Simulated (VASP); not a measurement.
Method: PBEsol GGA, VASP's PBE PAW potentials (set 64) (plane waves; VASP).

A VASP calculation is set up with these files.

File KPOINTS:
```
Automatic mesh
0
Gamma
15 15 8
0 0 0
```

INCAR:
```
SYSTEM = Mg
PREC = Accurate
ENCUT = 400
EDIFF = 1E-7
NELM = 100
ALGO = Normal
LREAL = .FALSE.
LASPH = .TRUE.
ISMEAR = -5
GGA = PS
LWAVE = .FALSE.
LCHARG = .TRUE.
LORBIT = 11
NEDOS = 601
ISIF = 2
```

POSCAR:
```
Mg
1
    3.1909144515     0.0000000000     0.0000000000
   -1.5954572258     2.7634126537     0.0000000000
    0.0000000000     0.0000000000     5.0913606082
Mg
2
Direct
  0.3333330000   0.6666670000   0.2500000000
  0.6666670000   0.3333330000   0.7500000000
```

POTCAR, in this order: Mg (PBE.64 set). Program: vasp_std.

The run wrote:

**OSZICAR**
```
       N       E                     dE             d eps       ncg     rms          rms(c)
DAV:   1    -0.991729213500E+00   -0.99173E+00   -0.11592E+03  1620   0.388E+02
DAV:   2    -0.345074700562E+01   -0.24590E+01   -0.24029E+01  2238   0.255E+01
DAV:   3    -0.346677318228E+01   -0.16026E-01   -0.16690E-01  2304   0.280E+00
DAV:   4    -0.346681533827E+01   -0.42156E-04   -0.44819E-04  2208   0.122E-01
DAV:   5    -0.346681545675E+01   -0.11848E-06   -0.11706E-06  2256   0.527E-03    0.980E-01
DAV:   6    -0.345622559540E+01    0.10590E-01   -0.53439E-04  1908   0.219E-01    0.624E-01
DAV:   7    -0.344673645530E+01    0.94891E-02   -0.22766E-03  1794   0.399E-01    0.318E-02
DAV:   8    -0.344675424778E+01   -0.17792E-04   -0.13632E-05  2592   0.317E-02    0.641E-03
DAV:   9    -0.344675987093E+01   -0.56232E-05   -0.97342E-07  1920   0.623E-03    0.605E-04
DAV:  10    -0.344676002926E+01   -0.15833E-06   -0.34692E-09  1386   0.469E-04    0.986E-05
DAV:  11    -0.344676012400E+01   -0.94739E-07   -0.27739E-10  1074   0.146E-04
   1 F= -.34467601E+01 E0= -.34467601E+01  d E =0.000000E+00
```

### OUTCAR
```
------------------------ aborting loop because EDIFF is reached ----------------------------------------
  FORCE on cell =-STRESS in cart. coord.  units (eV):
  Direction    XX          YY          ZZ          XY          YZ          ZX
  --------------------------------------------------------------------------------------
  Total       -0.0661040     -0.0661040      0.0640188      0.0000000     -0.0000000      0.0000000
  in kB       -2.3590850     -2.3590844      2.2846690      0.0000000     -0.0000000      0.0000000
  external PRESSURE =      -0.8111668 kB  Pullay stress =       0.0000000 kB
  volume of cell :       44.89
      direct lattice vectors                 reciprocal lattice vectors
     3.190914451  0.000000000  0.000000000     0.313389787  0.180935699  0.000000000
    -1.595457226  2.763412654  0.000000000     0.000000000  0.361871398  0.000000000
     0.000000000  0.000000000  5.091360608     0.000000000  0.000000000  0.196411152
 POSITION                                       TOTAL-FORCE (eV/Angst)
 -----------------------------------------------------------------------------------
     -0.00000      1.84228      1.27284        -0.000000      0.000000      0.000000
      1.59546      0.92114      3.81852         0.000000     -0.000000      0.000000
 -----------------------------------------------------------------------------------
    total drift:                                0.000005     -0.000003      0.000001
  FREE ENERGIE OF THE ION-ELECTRON SYSTEM (eV)
  ---------------------------------------------------
  free  energy   TOTEN  =        -3.4467601240 eV

  energy  without entropy=       -3.4467601240  energy(sigma->0) =       -3.44676012

 total charge

# of ion       s       p       d       tot
------------------------------------------
    1        0.206   0.133   0.012   0.350
    2        0.206   0.133   0.012   0.350
--------------------------------------------------
tot          0.411   0.265   0.024   0.700
```
(Selected blocks of OUTCAR.)

For a metal the tetrahedron method with Blöchl corrections gives inexact stress and forces.

The structure comes from a measured Mg entry (P6_3/mmc) of the Crystallography Open Database, whose conditions weren't checked. It was relaxed first, but the relaxation left the cell too flat: c/a is 1.596, with c at 5.09 Å against 5.21 Å in the entry. The stresses of opposite sign in the plane and along c would lengthen c and shorten a, so this cell shouldn't be taken as PBEsol's equilibrium one.
